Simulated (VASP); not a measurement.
Here is a VASP 6.6.1 calculation.

INCAR

```
  PREC = Accurate
  ENCUT = 520
  EDIFF = 1E-6
  ISMEAR = 0
  SIGMA = 0.05
  LREAL = F
  LASPH = T
  NELM = 100
  ALGO = Fast
  ISIF = 2
  LWAVE = F
  LCHARG = T
  GGA = PE
  LELF = T
  LVHAR = T
  NBANDS = 17
```

File KPOINTS:

```
Automatic mesh
0
Gamma
  10 10 10
```

POSCAR

```
BiN
1.0
    0.0138805198      2.7761039627      2.7761039627
    2.7761039627      0.0138805198      2.7761039627
    2.7899844825      2.7899844825      0.0000000000
Bi N
1 1
Direct
    0.0000000000      0.0000000000      0.0000000000
    0.2500000000      0.2500000000      0.2500000000
```

Potentials or basis: VASP PAW PBE potentials, release 64 (Bi_d, N).

Run with:

```bash
$ cat potpaw_PBE.64/Bi_d/POTCAR potpaw_PBE.64/N/POTCAR > POTCAR
$ mpirun -np 1 vasp_std > vasp.out
```

Estimate the largest force.

0.048 eV/Å.

Predict the band gap on the k mesh.

none (metal or under the smearing width).

Predict the pressure.

0.0 GPa.

Forces in eV/Å, atoms in the order of the input:
```
Bi   0.000  0.000  0.048
N    0.000  0.000 -0.048
```

Caveat: spin-orbit coupling is left out, which moves the levels of the heavy elements.

The PBE single point behind this (2 atoms in its input) needed 67 s of wall time on one MPI rank of Intel Xeon 6975P-C (Granite Rapids). The host was shared with other jobs, which can slow a run.
